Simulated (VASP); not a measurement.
Level of theory: LDA (Ceperley-Alder, Perdew-Zunger), VASP's LDA PAW potentials (set 64) (plane waves; VASP).

VASP ran on this input.

KPOINTS:
```
kpoints
0
Gamma
 7 7 7
0 0 0
```

File POSCAR:
```
K3Sb
4.2275650
  0.0000000000   1.0000000000   1.0000000000
  1.0000000000   0.0000000000   1.0000000000
  1.0000000000   1.0000000000   0.0000000000
K Sb
3 1
Cart
  1.0000000000   1.0000000000   1.0000000000
  1.5000000000   1.5000000000   1.5000000000
  0.5000000000   0.5000000000   0.5000000000
  0.0000000000   0.0000000000   0.0000000000
```

INCAR:
```
LMAXMIX = 4   ! l cut-off of mixed one-centre charges
PREC = Accurate
SYSTEM = K3Sb
NELM = 100   ! most electronic steps
EDIFF = 1E-6   ! SCF stop (eV)
ALGO = Normal
SIGMA = 0.01
LCHARG = .FALSE.
LWAVE = .FALSE.
LASPH = .TRUE.   ! aspherical one-centre terms
LREAL = .FALSE.   ! projection in real space or not
ISIF = 2
ENCUT = 300   ! plane-wave cut-off (eV)
ISMEAR = 0
```

POTCAR, in this order: K_sv Sb (LDA.64 set). Program: vasp_std.

At this cut-off the stress carries a Pulay error, which pulls relaxed volumes low. Unless said otherwise, spin-orbit coupling is left out, though it shifts the bands of the heavy elements here.

**Question.** What does the run give for the energy per atom (σ→0), pressure, band gap (on the k-mesh)?

**Answer.** 
* **energy per atom (σ→0)**: -2519 meV/atom
* **band gap (on the k-mesh)**: 0.62 eV
* **pressure**: -1.47 GPa

**OSZICAR**
```
...
DAV:   7    -0.100818278740E+02    0.12122E+00   -0.69760E-01  1060   0.304E+00    0.333E+00
DAV:   8    -0.100852737704E+02   -0.34459E-02   -0.20238E-01  1148   0.206E+00    0.112E+00
DAV:   9    -0.100766456386E+02    0.86281E-02   -0.43266E-02   984   0.773E-01    0.212E-01
DAV:  10    -0.100771264246E+02   -0.48079E-03   -0.49410E-03  1352   0.227E-01    0.950E-02
DAV:  11    -0.100771262214E+02    0.20322E-06   -0.11071E-04  1112   0.554E-02    0.626E-02
DAV:  12    -0.100771249559E+02    0.12655E-05   -0.97163E-06  1108   0.252E-02    0.345E-02
DAV:  13    -0.100771248387E+02    0.11722E-06   -0.10601E-06   672   0.764E-03
   1 F= -.10077125E+02 E0= -.10077125E+02  d E =-.286578E-13
```

The structure comes from a computed database's K3Sb entry (Fm-3m); how it stands against other phases isn't given here. The cell was not relaxed at this level. The run is one of a series of settings (GGA removed, POTCAR K_sv Sb (LDA.64 set) against the base run), some of them coarse on purpose.
